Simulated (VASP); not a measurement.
# CrC3 (Pm-3m) in VASP: a series of runs

One crystal, CrC3, is run at these levels: PBE; tasks: single point.

All numbers are computed with VASP 6.6.1; they aren't measurements. Logs are shortened: lines on timing, memory, paths and dates and some standing lists are left out, and cuts for length are marked.

## (1) The cell of the first run

Symmetry: Pm-3m, No. 221, cubic system. Conventional cell: a = 3.602 Å, b = 3.602 Å, c = 3.602 Å, α = 90.00°, β = 90.00°, γ = 90.00°. Cr (site symmetry m-3m) is surrounded by 12 C at 2.55 Å. C (site symmetry 4/mmm) is surrounded by 4 Cr at 2.55 Å and 8 C at 2.55 Å.

The cell was built by a generator and needn't be a form met in nature.

## (2) Single point, PBE, collinear spin, typed start (species swapped into the VPt3 type (Pm-3m, No. 221))

INCAR reads:

```
SYSTEM = CrC3
PREC = Accurate ; ENCUT = 520
EDIFF = 1E-7 ; ISMEAR = 0
SIGMA = 0.1 ; LREAL = .FALSE.
LASPH = .TRUE. ; NELM = 150
ALGO = Normal ; ISIF = 2
LWAVE = .FALSE. ; LCHARG = .TRUE.
ISPIN = 2 ; MAGMOM = 3 0 0 0
LORBIT = 11 ; LMAXMIX = 4
GGA = PE ; LELF = .TRUE.
LVHAR = .TRUE. ; NBANDS = 24
```

KPOINTS reads:

```
Automatic mesh
0
G
  6 6 6
  0 0 0
```

POSCAR reads:

```
CrC3
1.0
    3.6016386500      0.0000000000      0.0000000000
    0.0000000000      3.6016386500      0.0000000000
    0.0000000000      0.0000000000      3.6016386500
Cr C
1 3
Direct
    0.0000000000      0.0000000000      0.0000000000
    0.0000000000      0.5000000000      0.5000000000
    0.5000000000      0.0000000000      0.5000000000
    0.5000000000      0.5000000000      0.0000000000
```

Potentials or basis: VASP PAW PBE potentials, release 64 (Cr_pv, C).

Started as:

```sh
> cat potpaw_PBE.64/Cr_pv/POTCAR potpaw_PBE.64/C/POTCAR > POTCAR
> mpirun -np 1 vasp_std > vasp.out
```

OUTCAR:

```text
SYSTEM = CrC3
   PREC = Accurate
   ENCUT = 520
   EDIFF = 1E-7
   ISMEAR = 0
   LREAL = .FALSE.
   LASPH = .TRUE.
   NELM = 150
   ISIF = 2
   ISPIN = 2
   LORBIT = 11
   GGA = PE

 ion  position               nearest neighbor table
   1  0.000  0.000  0.000-   2 2.55   3 2.55   4 2.55   2 2.55   3 2.55   2 2.55   4 2.55   2 2.55
                             3 2.55   4 2.55   3 2.55   4 2.55
   2  0.000  0.500  0.500-   1 2.55   1 2.55   1 2.55   1 2.55
   3  0.500  0.000  0.500-   1 2.55   1 2.55   1 2.55   1 2.55
   4  0.500  0.500  0.000-   1 2.55   1 2.55   1 2.55   1 2.55

  LATTYP: Found a simple cubic cell.
 ALAT       =     3.6016386500

  Lattice vectors:

 A1 = (   3.6016386500,   0.0000000000,   0.0000000000)
 A2 = (   0.0000000000,   3.6016386500,   0.0000000000)
 A3 = (   0.0000000000,   0.0000000000,   3.6016386500)

Analysis of symmetry for initial positions (statically):
=====================================================================
 Subroutine PRICEL returns:
 Original cell was already a primitive cell.

 Routine SETGRP: Setting up the symmetry group for a
 simple cubic supercell.

 Subroutine GETGRP returns: Found 48 space group operations
 (whereof 48 operations were pure point group operations)
 out of a pool of 48 trial point group operations.

The static configuration has the point symmetry O_h .

Analysis of symmetry for dynamics (positions and initial velocities):
=====================================================================
 Subroutine PRICEL returns:
 Original cell was already a primitive cell.

 Routine SETGRP: Setting up the symmetry group for a
 simple cubic supercell.

 Subroutine GETGRP returns: Found 48 space group operations
 (whereof 48 operations were pure point group operations)
 out of a pool of 48 trial point group operations.

The dynamic configuration has the point symmetry O_h .

Analysis of structural, dynamic, and magnetic symmetry:
=====================================================================
 Subroutine PRICEL returns:
 Original cell was already a primitive cell.

 Routine SETGRP: Setting up the symmetry group for a
 simple cubic supercell.

 Subroutine GETGRP returns: Found 48 space group operations
 (whereof 48 operations were pure point group operations)
 out of a pool of 48 trial point group operations.

The overall configuration has the point symmetry O_h .

 Subroutine INISYM returns: Found 48 space group operations
 (whereof 48 operations are pure point group operations),
 and found     1 'primitive' translations

----------------------------------------------------------------------------------------

                                     Primitive cell

  volume of cell :      46.7197

  direct lattice vectors                    reciprocal lattice vectors
     3.601638650  0.000000000  0.000000000     0.277651396  0.000000000  0.000000000
     0.000000000  3.601638650  0.000000000     0.000000000  0.277651396  0.000000000
     0.000000000  0.000000000  3.601638650     0.000000000  0.000000000  0.277651396

  length of vectors
     3.601638650  3.601638650  3.601638650     0.277651396  0.277651396  0.277651396

  position of ions in fractional coordinates (direct lattice)
     0.000000000  0.000000000  0.000000000
     0.000000000  0.500000000  0.500000000
     0.500000000  0.000000000  0.500000000
     0.500000000  0.500000000  0.000000000

  ion indices of the primitive-cell ions
   primitive index   ion index
                 1           1
                 2           2
                 3           3
                 4           4

----------------------------------------------------------------------------------------

 KPOINTS: Automatic mesh

Automatic generation of k-mesh.
 Grid dimensions read from file:
 generate k-points for:    6    6    6

 Generating k-lattice:

  Cartesian coordinates                     Fractional coordinates (reciprocal lattice)
     0.046275233  0.000000000  0.000000000     0.166666667  0.000000000  0.000000000
     0.000000000  0.046275233  0.000000000     0.000000000  0.166666667  0.000000000
     0.000000000  0.000000000  0.046275233     0.000000000  0.000000000  0.166666667

  Length of vectors
     0.046275233  0.046275233  0.046275233

  Shift w.r.t. Gamma in fractional coordinates (k-lattice)
     0.000000000  0.000000000  0.000000000

 Subroutine IBZKPT returns following result:
 ===========================================

 Found     20 irreducible k-points:

 Following reciprocal coordinates:
            Coordinates               Weight
  0.000000  0.000000  0.000000      1.000000
  0.166667  0.000000  0.000000      6.000000
  0.333333  0.000000  0.000000      6.000000
  0.500000  0.000000  0.000000      3.000000
  0.166667  0.166667  0.000000     12.000000
  0.333333  0.166667  0.000000     24.000000
[... 12 lines left out ...]
  0.500000  0.500000  0.333333      6.000000
  0.500000  0.500000  0.500000      1.000000
   k-points           NKPTS =     20   k-points in BZ     NKDIM =     20   number of bands    NBANDS=     24
   number of dos      NEDOS =    301   number of ions     NIONS =      4
   total plane-waves  NPLWV =  21952
   dimension x,y,z NGX =    28 NGY =   28 NGZ =   28
   dimension x,y,z NGXF=    56 NGYF=   56 NGZF=   56
   ions per type =               1   3
   NGX,Y,Z   is equivalent  to a cutoff of  12.92, 12.92, 12.92 a.u.
   NGXF,Y,Z  is equivalent  to a cutoff of  25.85, 25.85, 25.85 a.u.
 SYSTEM =  CrC3
   PREC   = accura    normal or accurate (medium, high low for compatibility)
   ISTART =      0    job   : 0-new  1-cont  2-samecut
   ICHARG =      2    charge: 1-file 2-atom 10-const
   ISPIN  =      2    spin polarized calculation?
   LNONCOLLINEAR =      F non collinear calculations
   LSORBIT =      F    spin-orbit coupling
   LASPH  =      T    aspherical Exc in radial PAW
   ENCUT  =  520.0 eV  38.22 Ry    6.18 a.u.   6.70  6.70  6.70*2*pi/ulx,y,z
   NELM   =    150;   NELMIN=  2; NELMDL= -5     # of ELM steps
   EDIFF  = 0.1E-06   stopping-criterion for ELM
   LREAL  =      F    real-space projection
   EDIFFG = 0.1E-05   stopping-criterion for IOM
   NSW    =      0    number of steps for IOM
   IBRION =     -1    ionic relax: 0-MD 1-quasi-New 2-CG
   NFREE  =      0    steps in history (QN), initial steepest desc. (CG)
   ISIF   =      2    stress and relaxation
   ISYM   =      2    0-nonsym 1-usesym 2-fastsym
   POTIM  = 0.5000    time-step for ionic-motion
   TEBEG  =    0.0;   TEEND  =   0.0 temperature during run
   PSTRESS=    0.0 pullay stress
   NELECT =      24.0000    total number of electrons
   NUPDOWN=      -1.0000    fix difference up-down
   EMIN   =  10.00;   EMAX   =-10.00  energy-range for DOS
   EFERMI =   0.00;   METHOD = LEGACY
   ISMEAR =     0;   SIGMA  =   0.10  broadening in eV -4-tet -1-fermi 0-gaus
   EFERMI_NEDOS =   21; number of points for ismear=-14 and -15
   IALGO  =     38    algorithm
   IMIX   =      4    mixing-type and parameters
     AMIX     =   0.40;   BMIX     =  1.00
     AMIX_MAG =   1.60;   BMIX_MAG =  1.00
  volume/ion in A,a.u.               =      11.68        78.82
  Fermi-wavevector in a.u.,A,eV,Ry     =   1.311128  2.477673 23.389187  1.719057
  Thomas-Fermi vector in A             =   2.441611
   LORBIT       =     11    0 simple, 1 ext, 2 COOP (PROOUT), +10 PAW based schemes
   GGA     = PE    functional components
   LHFCALC =     F    Hartree Fock is set to
   AEXX    =    0.0000 exact exchange contribution
   IVDW    =     0    specifies the selected vdW correction
   LEPSILON=     F    determine dielectric tensor
   LRPA    =     F    only Hartree local field effects (RPA)
 spin polarized calculation
 Gauss-broadening in eV      SIGMA  =   0.10
  energy-cutoff  :      520.00
  volume of cell :       46.72
 maximum number of plane-waves:      1328
 NGX is ok and might be reduce to    28
   NGX = 13   NGY = 13   NGZ = 13

 number of electron      23.9999992 magnetization       0.4162250

 number of electron      23.9999993 magnetization      -2.7184482

 Free energy of the ion-electron system (eV)
  ---------------------------------------------------
  ext. energy  EPLUGINS =         0.00000000
  ---------------------------------------------------
  free energy    TOTEN  =       -24.44746433 eV

  energy without entropy =      -24.42844809  energy(sigma->0) =      -24.43795621

 E-fermi :   4.7668     XC(G=0): -11.2587

 val. band max:        4.7627348885   @ k =   0.5000   0.0000   0.0000
 cond. band min:       4.7784459836   @ k =   0.5000   0.5000   0.3333
 fundamental gap:      0.0157110951
 Fermi energy:         4.7668418335

 spin component 1

 k-point     1 :       0.0000    0.0000    0.0000
  band No.  band energies     occupation
      1     -36.4396      1.00000
      2     -36.4396      1.00000
      3     -36.4396      1.00000
      4      -8.5464      1.00000
      5      -2.1118      1.00000
      6      -2.1118      1.00000
[... 529 lines left out ...]
     23      20.5485      0.00000
     24      20.5485      0.00000
 Fermi energy:         4.7668418335

 spin component 2

 k-point     1 :       0.0000    0.0000    0.0000
  band No.  band energies     occupation
      1     -39.4759      1.00000
      2     -39.4759      1.00000
      3     -39.4759      1.00000
      4      -8.4973      1.00000
      5      -2.0917      1.00000
      6      -2.0917      1.00000
[... 529 lines left out ...]
     23      19.9216      0.00000
     24      19.9216      0.00000

------------------------ aborting loop because EDIFF is reached ----------------------------------------

  FORCE on cell =-STRESS in cart. coord.  units (eV):
  Direction    XX          YY          ZZ          XY          YZ          ZX
  --------------------------------------------------------------------------------------
  -------------------------------------------------------------------------------------
  Total      -10.0060477    -10.0060477    -10.0060477      0.0000000     -0.0000000      0.0000000
  in kB     -343.1410970   -343.1410970   -343.1410970      0.0000000     -0.0000000      0.0000000
  external PRESSURE =    -343.1410970 kB  Pullay stress =       0.0000000 kB

 VOLUME and BASIS-vectors are now :
 -----------------------------------------------------------------------------
  energy-cutoff  :      520.00
  volume of cell :       46.72
      direct lattice vectors                 reciprocal lattice vectors
     3.601638650  0.000000000  0.000000000     0.277651396  0.000000000  0.000000000
     0.000000000  3.601638650  0.000000000     0.000000000  0.277651396  0.000000000
     0.000000000  0.000000000  3.601638650     0.000000000  0.000000000  0.277651396

 POSITION                                       TOTAL-FORCE (eV/Angst)
 -----------------------------------------------------------------------------------
      0.00000      0.00000      0.00000         0.000000      0.000000      0.000000
      0.00000      1.80082      1.80082         0.000000      0.000000      0.000000
      1.80082      0.00000      1.80082         0.000000      0.000000      0.000000
      1.80082      1.80082      0.00000         0.000000      0.000000      0.000000
 -----------------------------------------------------------------------------------
    total drift:                               -0.000000      0.000000      0.000000

  FREE ENERGIE OF THE ION-ELECTRON SYSTEM (eV)
  ---------------------------------------------------
  free  energy   TOTEN  =       -24.4474643288 eV

  energy  without entropy=      -24.4284480857  energy(sigma->0) =      -24.43795621

 total charge

# of ion       s       p       d       tot
------------------------------------------
    1        0.206   6.149   3.971  10.326
    2        1.018   1.012   0.000   2.030
    3        1.018   1.012   0.000   2.030
    4        1.018   1.012   0.000   2.030
--------------------------------------------------
tot          3.260   9.184   3.971  16.415

 magnetization (x)

# of ion       s       p       d       tot
------------------------------------------
    1       -0.035  -0.014  -2.881  -2.930
    2       -0.004   0.074   0.000   0.069
    3       -0.004   0.074   0.000   0.069
    4       -0.004   0.074   0.000   0.069
--------------------------------------------------
tot         -0.048   0.207  -2.881  -2.723
```

Wall time 51 s (1 thread of Intel Xeon Platinum 8488C (Sapphire Rapids), shared host); peak memory 0.19 GiB.

What came out:

```
Free energy                                           : -24.4475 eV
Pressure                                              : -34.3 GPa
Band gap on the k mesh                                : none (metal or under the smearing width)
Net moment                                            : -2.72 μB per cell
Site moments                                          : Cr -2.93; C +0.07 μB
Valence electrons inside the program's atomic spheres : Cr 10.33; C 2.03
```

Caveat: the pressure on the cell as given is tens of GPa.

## (3) Single point, PBE, collinear spin, typed start (species swapped into the VPt3 type (Pm-3m, No. 221))

INCAR reads:

```
SYSTEM = CrC3
PREC     = Accurate       ! precision mode
ENCUT    = 520            ! plane-wave cutoff, eV
EDIFF    = 1E-6           ! SCF threshold, eV
ISMEAR   = 0              ! smearing method
SIGMA    = 0.1            ! smearing width, eV
LREAL    = .False.        ! projectors in reciprocal space
LASPH    = .True.         ! aspherical terms in the spheres
NELM     = 150            ! most SCF steps
ALGO     = Fast           ! electronic algorithm
ISIF     = 2              ! what is computed and relaxed
LWAVE    = .False.        ! write WAVECAR
LCHARG   = .False.        ! write CHGCAR
ISPIN    = 2              ! spin polarisation
MAGMOM   = 3 0 0 0        ! initial moments
LORBIT   = 11             ! projections on sites
LMAXMIX  = 4              ! l up to which the mixer works
GGA      = PE             ! functional
NBANDS   = 24             ! bands
```

KPOINTS reads:

```
Automatic mesh
0
Gamma
  6 6 6
  0 0 0
```

POSCAR reads:

```
CrC3
1.0
    3.1138130015      0.0000000000      0.0000000000
    0.0000000000      3.1138130015      0.0000000000
    0.0000000000      0.0000000000      3.1138130015
Cr C
1 3
Direct
    0.0000000000      0.0000000000      0.0000000000
    0.0000000000      0.5000000000      0.5000000000
    0.5000000000      0.0000000000      0.5000000000
    0.5000000000      0.5000000000      0.0000000000
```

Potentials or basis: VASP PAW PBE potentials, release 64 (Cr_pv, C).

Started as:

```sh
> cat potpaw_PBE.64/Cr_pv/POTCAR potpaw_PBE.64/C/POTCAR > POTCAR
> mpirun -np 1 vasp_std > vasp.out
```

Run time: 20 s. Hardware: 1 thread of Intel Xeon Platinum 8488C (Sapphire Rapids), shared host; peak memory 0.16 GiB.

It converged, with:

```yaml
Free_energy: -26.9037 eV
Pressure: -5.1 GPa
Band_gap_on_the_k_mesh: none (metal or under the smearing width)
Net_moment: 0.00 μB per cell
Valence_electrons_inside_the_program's_atomic_spheres: Cr 11.00; C 2.19
```

Levels at points of the mesh, in eV from the Fermi level:
Spin up:
```tsv
k point	band 9	band 10	band 11	band 12	band 13	band 14	band 15	band 16
(0.00, 0.00, 0.00)	-5.69	-0.65	-0.65	-0.65	1.09	1.09	1.35	1.35
(0.50, 0.00, 0.00)	-4.91	-1.37	-1.37	-0.62	-0.52	1.00	1.59	1.59
(0.50, 0.50, 0.00)	-4.16	-1.46	-0.81	-0.29	0.55	0.55	0.55	1.87
(0.50, 0.50, 0.50)	-6.81	-6.81	0.21	0.21	1.69	1.69	1.69	5.49
```
Spin down:
| k point | band 10 | band 11 | band 12 | band 13 | band 14 | band 15 |
| --- | --- | --- | --- | --- | --- | --- |
| (0.00, 0.00, 0.00) | -0.65 | -0.65 | -0.65 | 1.10 | 1.10 | 1.35 |
| (0.50, 0.00, 0.00) | -1.37 | -1.37 | -0.62 | -0.51 | 1.00 | 1.59 |
| (0.50, 0.50, 0.00) | -1.46 | -0.81 | -0.29 | 0.55 | 0.55 | 0.55 |
| (0.50, 0.50, 0.50) | -6.81 | 0.21 | 0.21 | 1.69 | 1.69 | 1.69 |

Caveat: the starting moments collapsed, and a magnetic state may lie lower.
